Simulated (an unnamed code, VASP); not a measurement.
# GaPH2 (honeycomb GaP sheet capped with H on both sides): VASP beside the unnamed code, part 2 of 2

Aim: how closely do two programs agree when they are given the same cell, functional and k mesh? Of the first pair: The structure shown is the end of the unnamed-code relaxation below.

VASP 6.6.1 and the unnamed code.

So far, gap on the k-mesh: step 4 (side by side) 2.38.

## Step 6: VASP: single point, PBE, start cell, pair 2

Level of this step: PBE; plane waves and PAW (Ga_d, P, H) (VASP).

The same cell, functional, mesh and smearing now go to VASP, with its own data sets.

INCAR reads:

```
SYSTEM = GaPH2
PREC = Accurate
ENCUT = 400
EDIFF = 1E-06
NELM = 120
ISMEAR = -1
SIGMA = 0.05
LREAL = .FALSE.
ALGO = Normal
GGA = PE
NBANDS = 16
LORBIT = 11
LWAVE = .FALSE.
LCHARG = .FALSE.
ISIF = 2
LASPH = .TRUE.
GGA_COMPAT = .FALSE.
EFERMI = MIDGAP
```

POSCAR reads:

```
GaPH2
1.0
    4.0192240000      0.0000000000      0.0000000000
   -2.0096120000      3.4807500000      0.0000000000
    0.0000000000      0.0000000000     16.5100000000
Ga P H
1 1 2
Direct
    0.3333333333      0.6666666667      0.5158994549
    0.6666666667      0.3333333333      0.4795578437
    0.3333333333      0.6666666667      0.6085705633
    0.6666666667      0.3333333333      0.3959721381
```

KPOINTS reads:

```
Automatic mesh
0
Gamma
5 5 1
0 0 0
```

Potentials, in the order of the species: Ga_d, P and H (PBE family, release 64).

Run with:

```
$ mpirun -np 1 vasp_std
```

Numbers of over 12 decimals in the logs are rounded to 6 here.

The program printed:

```text
[... set-up lines as in an earlier step ...]
 entering main loop
       N       E                     dE             d eps       ncg     rms          rms(c)
DAV:   1     0.879661270742E+02    0.87966E+02   -0.77523E+03   176   0.849E+02
DAV:   2    -0.748584401301E+01   -0.95452E+02   -0.93432E+02   192   0.194E+02
DAV:   3    -0.159502611721E+02   -0.84644E+01   -0.84385E+01   192   0.674E+01
DAV:   4    -0.162228371254E+02   -0.27258E+00   -0.27239E+00   240   0.127E+01
[...]
DAV:  21    -0.153049698062E+02   -0.33106E-05   -0.15151E-07   176   0.179E-03    0.373E-04
DAV:  22    -0.153049712581E+02   -0.14519E-05   -0.49584E-08   168   0.121E-03    0.320E-04
DAV:  23    -0.153049717001E+02   -0.44198E-06   -0.21705E-08   152   0.912E-04
   1 F= -.15304972E+02 E0= -.15304972E+02  d E =-.116220E-08
```

From OUTCAR (step 6):

```text
  Total       -0.8039353     -0.8039352      2.6005859     -0.0000000      0.0000000     -0.0000000
  in kB       -5.5766008     -5.5766005     18.0392992     -0.0000000      0.0000000     -0.0000000
  external PRESSURE =       2.2953659 kB  Pullay stress =       0.0000000 kB

 POSITION                                       TOTAL-FORCE (eV/Angst)
 -----------------------------------------------------------------------------------
     -0.00000      2.32050      8.51750        -0.000000     -0.000000      0.341389
      2.00961      1.16025      7.91750         0.000000      0.000000      0.132805
     -0.00000      2.32050     10.04750         0.000000      0.000000      0.545090
      2.00961      1.16025      6.53750         0.000000      0.000000     -1.019283
 -----------------------------------------------------------------------------------
    total drift:                                0.000004     -0.000004      0.000409

  FREE ENERGIE OF THE ION-ELECTRON SYSTEM (eV)
  ---------------------------------------------------
  free  energy   TOTEN  =       -15.3049717001 eV

  energy  without entropy=      -15.3049716989  energy(sigma->0) =      -15.30497170

[... 3 further parts left out ...]
[key lines of the parts left out:]
E-fermi :  -3.1295
```

## Step 7: Differences

What differs besides the data sets and the points named for the pairs above, as far as they apply: the cutoff is 420 eV in the unnamed code and 400 eV in VASP. Total energies have different zeros and are not compared.

Forces (eV/Å; atoms numbered as in POSCAR):

| atom | unnamed code x, y, z | VASP x, y, z |
| --- | --- | --- |
| Ga1 | 0.000, 0.000, 0.305 | 0.000, 0.000, 0.341 |
| P2 | 0.000, 0.000, 0.160 | 0.000, 0.000, 0.133 |
| H3 | 0.000, 0.000, 0.571 | 0.000, 0.000, 0.545 |
| H4 | 0.000, 0.000, -1.035 | 0.000, 0.000, -1.019 |

The forces differ by 16 meV/Å r.m.s., which is 4.5 % of the r.m.s. force of 0.350 eV/Å (both taken over all components). Where the cell holds vacuum, a pressure given here is an average over it and none of the material.

## Step 8: unnamed code: relaxation, PBE

This run makes the geometry at which the two programs are then compared.

The structure compared here is the end of the unnamed-code relaxation.

This is the run of step 5 again, met here at its other cell.

## Step 9: VASP: single point, PBE, cell relaxed in part, pair 3

The same cell, functional, mesh and smearing now go to VASP, with its own data sets.

INCAR, as its differences from that of step 6:

```diff
@@ -2,3 +2,3 @@
 PREC = Accurate
-ENCUT = 400
+ENCUT = 500
 EDIFF = 1E-06
```

POSCAR reads:

```
GaPH2
1.0
    3.9136155821      0.0000000000      0.0000000000
   -1.9568077911      3.3892905148      0.0000000000
    0.0000000000      0.0000000000     16.5100000000
Ga P H
1 1 2
Direct
    0.3333333333      0.6666666667      0.5212327461
    0.6666666667      0.3333333333      0.4745935808
    0.3333333333      0.6666666667      0.6157466701
    0.6666666667      0.3333333333      0.3884269931
```

KPOINTS is that of step 6.

Run with:

```
$ mpirun -np 1 vasp_std
```

The program printed:

```text
[... set-up lines as in an earlier step ...]
 entering main loop
       N       E                     dE             d eps       ncg     rms          rms(c)
DAV:   1     0.103085763876E+03    0.10309E+03   -0.85008E+03   168   0.101E+03
DAV:   2    -0.664918897064E+01   -0.10973E+03   -0.10820E+03   208   0.216E+02
DAV:   3    -0.159370051526E+02   -0.92878E+01   -0.92611E+01   216   0.697E+01
DAV:   4    -0.162139846617E+02   -0.27698E+00   -0.27689E+00   240   0.130E+01
[...]
DAV:  21    -0.154355083740E+02   -0.36055E-05   -0.18037E-07   184   0.235E-03    0.428E-04
DAV:  22    -0.154355099910E+02   -0.16170E-05   -0.11363E-07   176   0.167E-03    0.523E-04
DAV:  23    -0.154355102367E+02   -0.24571E-06   -0.27124E-08   176   0.117E-03
   1 F= -.15435510E+02 E0= -.15435510E+02  d E =-.158354E-10
```

From OUTCAR (step 9):

```text
  Total       -0.0486329     -0.0486329     -0.1299522      0.0000000      0.0000000     -0.0000000
  in kB       -0.3558009     -0.3558009     -0.9507366      0.0000000      0.0000000     -0.0000000
  external PRESSURE =      -0.5541128 kB  Pullay stress =       0.0000000 kB

 POSITION                                       TOTAL-FORCE (eV/Angst)
 -----------------------------------------------------------------------------------
     -0.00000      2.25953      8.60555        -0.000000      0.000000      0.035402
      1.95681      1.12976      7.83554        -0.000000     -0.000000     -0.045055
     -0.00000      2.25953     10.16598         0.000000     -0.000000     -0.026265
      1.95681      1.12976      6.41293         0.000000     -0.000000      0.035917
 -----------------------------------------------------------------------------------
    total drift:                                0.000000     -0.000000      0.000891

  FREE ENERGIE OF THE ION-ELECTRON SYSTEM (eV)
  ---------------------------------------------------
  free  energy   TOTEN  =       -15.4355102367 eV

  energy  without entropy=      -15.4355102367  energy(sigma->0) =      -15.43551024

[... 2 parts as in an earlier step ...]

[... 1 further part left out ...]
[key lines of the parts left out:]
E-fermi :  -2.3844
```

## Step 10: Differences

Both answers:

| quantity | unnamed code | VASP | difference |
| --- | --- | --- | --- |
| pressure (GPa) | -0.01 | -0.06 | +0.05 |
| gap on the k mesh (eV) | 2.375 | 2.365 | +0.010 |

Forces (eV/Å; atoms numbered as in POSCAR):

| atom | unnamed code x, y, z | VASP x, y, z |
| --- | --- | --- |
| Ga1 | 0.000, 0.000, 0.004 | 0.000, 0.000, 0.035 |
| P2 | 0.000, 0.000, -0.006 | 0.000, 0.000, -0.045 |
| H3 | 0.000, 0.000, -0.003 | 0.000, 0.000, -0.026 |
| H4 | 0.000, 0.000, 0.004 | 0.000, 0.000, 0.036 |

The forces differ by 18 meV/Å r.m.s., where the r.m.s. force is 0.003 eV/Å in the unnamed code and 0.021 eV/Å in VASP: the atoms lie near their places of rest in the unnamed code, so a percentage would say little (all taken over all components). A gap on the mesh is an upper bound, since the band edges may lie between its points. Where the cell holds vacuum, a pressure given here is an average over it and none of the material.

## Step 11: What came out

* r.m.s. force difference (single point, PBE, cell relaxed in part, pair 1): 18 meV/Å
* r.m.s. force difference (single point, PBE, start cell, pair 2): 4.5 % of the r.m.s. force
* r.m.s. force difference (single point, PBE, cell relaxed in part, pair 3): 18 meV/Å

**Reading.** The r.m.s. force difference is 18 meV/Å (single point, PBE, cell relaxed in part, pair 3), beyond the 12 meV/Å picked in this series as the mark of a large difference. What causes the difference of the single point, PBE, cell relaxed in part, pair 1 pair stays open here. What causes the difference of the single point, PBE, start cell, pair 2 pair stays open here. What causes the difference of the single point, PBE, cell relaxed in part, pair 3 pair stays open here. Pairs 1 and 3 hold one cell, so they aren't independent. Such differences can come from data sets, numerical settings and the points named under the comparisons, not from the functional's error against experiment.

[Lines on the potential files, build, host, timing and source positions are cut from VASP's logs without a mark.]

[Logs are printed without paths, hosts, clocks, repeated set-up lines and the standing remarks that a program may print on its own settings, such as how far it seeks lower states.]

[Hosts, paths, dates, database ids (printed as entryN), source tags and the programs' standing remarks are cut or masked in the printed files.]

[VASP runs that did not converge can be left out without a line of their own.]
